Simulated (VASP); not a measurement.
Data:

```
SrS
1.0
    0.00000     2.97055     2.97055
    3.03117     0.00000     2.97055
    3.03117     2.97055     0.00000
Sr S
1 1
Direct
  0.00000   0.00000   0.00000
  0.50000   0.50000   0.50000
```

The numbers are results of PBE GGA, VASP's PBE PAW potentials (set 64) (plane waves; VASP), not measurements. Run with 480 eV cut-off, 8×8×8 Γ-centred mesh, Gaussian smearing of 0.050 eV, potentials Sr_sv S.

Task: Predict the energy per atom (σ→0), pressure.

Result: 
The energy per atom (σ→0) is -5.021 eV/atom and the pressure is 2.20 GPa.

The absolute energy has meaning only against runs of the same code, potentials and settings.

The compound is SrS in the rock salt structure. This cell was strained or had an atom moved on purpose.
